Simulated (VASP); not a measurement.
# HCl in VASP: further runs, part 3 of 3

VASP 6.6.1.

## 6. Molecular dynamics, r2SCAN

Input file POSCAR:

```
HCl
1.0
    6.7386640000      0.0000000000      0.0000000000
    0.0000000000      6.7386640000      0.0000000000
    0.0000000000      0.0000000000      6.7386640000
Cl H
6 6
Direct
    0.0154934400      0.8192450100      0.1100315600
    0.8310274700      0.1961671600      0.5219025800
    0.5411050800      0.5461476000      0.2395047100
    0.1749967500      0.4010141000      0.8508300900
    0.2642706800      0.9054143400      0.5514743900
    0.5494363000      1.0438237600     -0.0346302300
    0.0800541100      0.6638938800      0.0147155400
    0.9818691300      0.0766357200      0.5405313400
    0.7016047200      0.6459112300      0.2090033200
    0.0184721400      0.3631718200      0.7412383000
    0.3603054100      0.9759642100      0.7036576200
    0.4124635600      0.9913576700      0.0878322900
```

Input file INCAR.step1:

```
SYSTEM = HCl
ALGO = Normal
EDIFF = 1E-4
ENCUT = 520
GGA = PE
ISMEAR = -1
ISYM = 0
LASPH = .True.
LCHARG = .False.
LREAL = .False.
LWAVE = .True.
NELM = 100
PREC = Accurate
SIGMA = 0.02
```

Input file INCAR.step2:

```
SYSTEM = HCl
ALGO = Normal
EDIFF = 1E-5
ENCUT = 520
IBRION = 0
ISIF = 2
ISMEAR = -1
ISTART = 1
ISYM = 0
LANGEVIN_GAMMA = 20 20
LASPH = .True.
LCHARG = .True.
LMIXTAU = .True.
LREAL = .False.
LWAVE = .False.
MDALGO = 3
METAGGA = R2SCAN
NELM = 100
NELMIN = 4
NSW = 40
POTIM = 0.5
PREC = Accurate
RANDOM_SEED = 253897 0 0
SIGMA = 0.02
TEBEG = 350.0
TEEND = 350.0
```

Input file KPOINTS:

```
k-points
0
Gamma
  1 1 1
  0 0 0
```

Potentials or basis: VASP PAW PBE potentials, release 64 (Cl, H).

Launch:

```sh
$ cat potpaw_PBE.64/Cl/POTCAR potpaw_PBE.64/H/POTCAR > POTCAR
$ cp INCAR.step1 INCAR
$ mpirun -np 1 vasp_gam > vasp.out
$ cp INCAR.step2 INCAR
$ mpirun -np 1 vasp_gam > vasp.out
```

OUTCAR:

```text
SYSTEM = HCl
   EDIFF = 1E-5
   ENCUT = 520
   IBRION = 0
   ISIF = 2
   ISMEAR = -1
   ISTART = 1
   ISYM = 0
   LASPH = .True.
   LREAL = .False.
   METAGGA = R2SCAN
   NELM = 100
   NELMIN = 4
   NSW = 40
   POTIM = 0.5
   PREC = Accurate
   TEBEG = 350.0

 ion  position               nearest neighbor table
   1  0.015  0.819  0.110-   7 1.30
   2  0.831  0.196  0.522-   8 1.30
   3  0.541  0.546  0.240-   9 1.29
   4  0.175  0.401  0.851-  10 1.31
   5  0.264  0.905  0.551-  11 1.30
   6  0.549  0.044  0.965-  12 1.29
   7  0.080  0.664  0.015-   1 1.30
   8  0.982  0.077  0.541-   2 1.30
   9  0.702  0.646  0.209-   3 1.29
  10  0.018  0.363  0.741-   4 1.31
  11  0.360  0.976  0.704-   5 1.30
  12  0.412  0.991  0.088-   6 1.29

IMPORTANT INFORMATION: All symmetrisations will be switched off!
NOSYMM: (Re-)initialisation of all symmetry stuff for point group C_1.

----------------------------------------------------------------------------------------

                                     Primitive cell

  volume of cell :     306.0000

  direct lattice vectors                    reciprocal lattice vectors
     6.738664000  0.000000000  0.000000000     0.148397368  0.000000000  0.000000000
     0.000000000  6.738664000  0.000000000     0.000000000  0.148397368  0.000000000
     0.000000000  0.000000000  6.738664000     0.000000000  0.000000000  0.148397368

  length of vectors
     6.738664000  6.738664000  6.738664000     0.148397368  0.148397368  0.148397368

  position of ions in fractional coordinates (direct lattice)
     0.015493440  0.819245010  0.110031560
     0.831027470  0.196167160  0.521902580
     0.541105080  0.546147600  0.239504710
     0.174996750  0.401014100  0.850830090
     0.264270680  0.905414340  0.551474390
     0.549436300  0.043823760  0.965369770
     0.080054110  0.663893880  0.014715540
     0.981869130  0.076635720  0.540531340
     0.701604720  0.645911230  0.209003320
     0.018472140  0.363171820  0.741238300
     0.360305410  0.975964210  0.703657620
     0.412463560  0.991357670  0.087832290

  ion indices of the primitive-cell ions
   primitive index   ion index
                 1           1
                 2           2
                 3           3
                 4           4
                 5           5
                 6           6
                 7           7
                 8           8
                 9           9
                10          10
                11          11
                12          12

----------------------------------------------------------------------------------------

 KPOINTS: k-points

Automatic generation of k-mesh.
 Grid dimensions read from file:
 generate k-points for:    1    1    1

 Generating k-lattice:

  Cartesian coordinates                     Fractional coordinates (reciprocal lattice)
     0.148397368  0.000000000  0.000000000     1.000000000  0.000000000  0.000000000
     0.000000000  0.148397368  0.000000000     0.000000000  1.000000000  0.000000000
     0.000000000  0.000000000  0.148397368     0.000000000  0.000000000  1.000000000

  Length of vectors
     0.148397368  0.148397368  0.148397368

  Shift w.r.t. Gamma in fractional coordinates (k-lattice)
     0.000000000  0.000000000  0.000000000

 Subroutine IBZKPT returns following result:
 ===========================================

 Found      1 irreducible k-points:

 Following reciprocal coordinates:
            Coordinates               Weight
  0.000000  0.000000  0.000000      1.000000
   k-points           NKPTS =      1   k-points in BZ     NKDIM =      1   number of bands    NBANDS=     31
   number of dos      NEDOS =    301   number of ions     NIONS =     12
   total plane-waves  NPLWV = 125000
   dimension x,y,z NGX =    50 NGY =   50 NGZ =   50
   dimension x,y,z NGXF=   100 NGYF=  100 NGZF=  100
   ions per type =               6   6
   NGX,Y,Z   is equivalent  to a cutoff of  12.34, 12.34, 12.34 a.u.
   NGXF,Y,Z  is equivalent  to a cutoff of  24.67, 24.67, 24.67 a.u.
 SYSTEM =  HCl
   PREC   = accura    normal or accurate (medium, high low for compatibility)
   ISTART =      1    job   : 0-new  1-cont  2-samecut
   ICHARG =      0    charge: 1-file 2-atom 10-const
   ISPIN  =      1    spin polarized calculation?
   LNONCOLLINEAR =      F non collinear calculations
   LSORBIT =      F    spin-orbit coupling
   LASPH  =      T    aspherical Exc in radial PAW
   ENCUT  =  520.0 eV  38.22 Ry    6.18 a.u.  12.53 12.53 12.53*2*pi/ulx,y,z
   NELM   =    100;   NELMIN=  4; NELMDL=  0     # of ELM steps
   EDIFF  = 0.1E-04   stopping-criterion for ELM
   LREAL  =      F    real-space projection
   EDIFFG = 0.1E-03   stopping-criterion for IOM
   NSW    =     40    number of steps for IOM
   IBRION =      0    ionic relax: 0-MD 1-quasi-New 2-CG
   NFREE  =      0    steps in history (QN), initial steepest desc. (CG)
   ISIF   =      2    stress and relaxation
   ISYM   =      0    0-nonsym 1-usesym 2-fastsym
   POTIM  = 0.5000    time-step for ionic-motion
   TEBEG  =  350.0;   TEEND  = 350.0 temperature during run
   PSTRESS=    0.0 pullay stress
   NELECT =      48.0000    total number of electrons
   NUPDOWN=      -1.0000    fix difference up-down
   EMIN   =  10.00;   EMAX   =-10.00  energy-range for DOS
   EFERMI =   0.00;   METHOD = LEGACY
   ISMEAR =    -1;   SIGMA  =   0.02  broadening in eV -4-tet -1-fermi 0-gaus
   EFERMI_NEDOS =   21; number of points for ismear=-14 and -15
   IALGO  =     38    algorithm
   IMIX   =      4    mixing-type and parameters
     AMIX     =   0.40;   BMIX     =  1.00
     AMIX_MAG =   1.60;   BMIX_MAG =  1.00
  volume/ion in A,a.u.               =      25.50       172.08
  Fermi-wavevector in a.u.,A,eV,Ry     =   0.882907  1.668452 10.606069  0.779524
  Thomas-Fermi vector in A             =   2.003601
   LORBIT       =      0    0 simple, 1 ext, 2 COOP (PROOUT), +10 PAW based schemes
   METAGGA = R2SCAN    functional components
   LHFCALC =     F    Hartree Fock is set to
   AEXX    =    0.0000 exact exchange contribution
   IVDW    =     0    specifies the selected vdW correction
   LEPSILON=     F    determine dielectric tensor
   LRPA    =     F    only Hartree local field effects (RPA)
 molecular dynamics for ions
 non-spin polarized calculation
  energy-cutoff  :      520.00
  volume of cell :      306.00
 maximum number of plane-waves:      4109
 NGX is ok and might be reduce to    50
   NGX = 25   NGY = 25   NGZ = 25

--------------------------------------- Ionic step        1  -------------------------------------------

 number of electron      47.9999998 magnetization

 Free energy of the ion-electron system (eV)
  ---------------------------------------------------
  ext. energy  EPLUGINS =         0.00000000
  ---------------------------------------------------
  free energy    TOTEN  =       -63.58465439 eV

  energy without entropy =      -63.58465439  energy(sigma->0) =      -63.58465439

------------------------ aborting loop because EDIFF is reached ----------------------------------------

  FORCE on cell =-STRESS in cart. coord.  units (eV):
  Direction    XX          YY          ZZ          XY          YZ          ZX
  --------------------------------------------------------------------------------------
  -------------------------------------------------------------------------------------
  Total       -0.6949772      0.1834705     -0.3034621     -0.7227341      0.0749269      0.0894155
  in kB       -3.6388129      0.9606286     -1.5888891     -3.7841446      0.3923079      0.4681684
  external PRESSURE =      -1.4223578 kB  Pullay stress =       0.0000000 kB
[... 145 lines left out ...]
  ENERGY OF THE ELECTRON-ION-THERMOSTAT SYSTEM (eV)
  ---------------------------------------------------
% ion-electron   TOTEN  =       -63.573075  see above
  kinetic energy EKIN   =         0.467050
  kin. lattice  EKIN_LAT=         0.000000  (temperature  301.10 K)
  nose potential ES     =         0.000000
  nose kinetic   EPS    =         0.000000
  ---------------------------------------------------
  total energy   ETOTAL =       -63.106025 eV

[... ionic steps 4 to 37 ...]

--------------------------------------- Ionic step       38  -------------------------------------------

 number of electron      47.9999997 magnetization

------------------------ aborting loop because EDIFF is reached ----------------------------------------
[... 107 lines left out ...]
--------------------------------------- Ionic step       40  -------------------------------------------

 number of electron      47.9999995 magnetization

 Free energy of the ion-electron system (eV)
  ---------------------------------------------------
  ext. energy  EPLUGINS =         0.00000000
  ---------------------------------------------------
  free energy    TOTEN  =       -63.30474670 eV

  energy without entropy =      -63.30474670  energy(sigma->0) =      -63.30474670

 E-fermi :  -3.5631     XC(G=0):  -6.2529

 val. band max:       -4.0505475928   @ k =   0.0000   0.0000   0.0000
 cond. band min:       1.9939787522   @ k =   0.0000   0.0000   0.0000
 fundamental gap:      6.0445263450
 Fermi energy:        -3.5630652022

 k-point     1 :       0.0000    0.0000    0.0000
  band No.  band energies     occupation
      1     -18.7822      2.00000
      2     -18.5794      2.00000
      3     -18.3529      2.00000
      4     -18.1792      2.00000
      5     -18.0831      2.00000
      6     -18.0098      2.00000
[... 68 lines left out ...]
  ENERGY OF THE ELECTRON-ION-THERMOSTAT SYSTEM (eV)
  ---------------------------------------------------
% ion-electron   TOTEN  =       -63.304747  see above
  kinetic energy EKIN   =         0.462876
  kin. lattice  EKIN_LAT=         0.000000  (temperature  298.41 K)
  nose potential ES     =         0.000000
  nose kinetic   EPS    =         0.000000
  ---------------------------------------------------
  total energy   ETOTAL =       -62.841871 eV
```

Wall time 14 min (1 thread of Intel Xeon Platinum 8488C (Sapphire Rapids), shared host); peak memory 0.4 GiB.

The path:
```tsv
step	potential energy change (eV)	largest force (eV/Å)	pressure (GPa)	volume (Å³)	temperature (K)
1	0.0000	0.3806	-0.14	306.00	333
2	0.0013	0.4020	-0.05	306.00	314
3	0.0116	0.7030	0.01	306.00	301
4	0.0261	0.9435	0.05	306.00	288
5	0.0394	1.0956	0.08	306.00	276
6	0.0512	1.2129	0.08	306.00	271
7	0.0550	1.2043	0.08	306.00	271
8	0.0565	1.1717	0.05	306.00	283
9	0.0582	1.1491	0.01	306.00	312
10	0.0557	1.0350	-0.05	306.00	333
11	0.0515	0.8177	-0.09	306.00	340
12	0.0519	0.5463	-0.14	306.00	350
13	0.0581	0.4946	-0.17	306.00	357
14	0.0721	0.5886	-0.22	306.00	354
15	0.0939	0.8627	-0.25	306.00	332
16	0.1184	1.0443	-0.25	306.00	312
17	0.1424	1.2092	-0.24	306.00	300
18	0.1594	1.3797	-0.19	306.00	301
19	0.1680	1.3976	-0.12	306.00	299
20	0.1693	1.3218	-0.07	306.00	283
21	0.1656	1.1838	-0.01	306.00	272
22	0.1598	0.9410	0.05	306.00	268
23	0.1550	0.8281	0.12	306.00	271
24	0.1545	0.7338	0.21	306.00	273
25	0.1588	0.6797	0.28	306.00	271
26	0.1689	0.9272	0.30	306.00	266
27	0.1805	1.1007	0.33	306.00	274
28	0.1944	1.1506	0.32	306.00	294
29	0.2094	1.0760	0.28	306.00	293
30	0.2263	1.1685	0.22	306.00	274
31	0.2425	1.2599	0.18	306.00	261
32	0.2578	1.3004	0.14	306.00	247
33	0.2718	1.3986	0.06	306.00	252
34	0.2846	1.5649	-0.02	306.00	262
35	0.2925	1.5271	-0.14	306.00	267
36	0.2939	1.3737	-0.21	306.00	277
37	0.2881	1.3071	-0.24	306.00	277
38	0.2812	1.4343	-0.26	306.00	280
39	0.2785	1.4939	-0.25	306.00	287
40	0.2799	1.4567	-0.23	306.00	298
```

Caveat: the k points lie up to 0.93 Å⁻¹ apart, too coarse for converged energies, forces and pressures; the PAW data sets were made with another functional, which shifts forces and pressure a little.

## 7. The runs side by side

| task | cell | pressure (GPa) | largest force (eV/Å) |
| --- | --- | --- | --- |
| single point | as given, atomic positions A | -0.1 | 0.38 |
| single point | as given, atomic positions B | -0.3 | 1.18 |
| single point | as given, atomic positions C | -0.1 | 1.20 |
| single point | as given, atomic positions D | 0.7 | 1.63 |
| molecular dynamics | as given, atomic positions A | - | - |

Alike in all rows: level r2SCAN; potentials or basis VASP PAW PBE potentials, release 64 (Cl, H); no spin polarisation; k mesh 1 × 1 × 1; cutoff (eV) 520; smearing fermi-dirac 0.02 eV.

Caveats: all runs use coarse meshes; the PAW data sets were made with another functional, which shifts forces and pressure a little.

Total energies depend on the potentials used, so only differences within one code and one set of settings carry meaning.
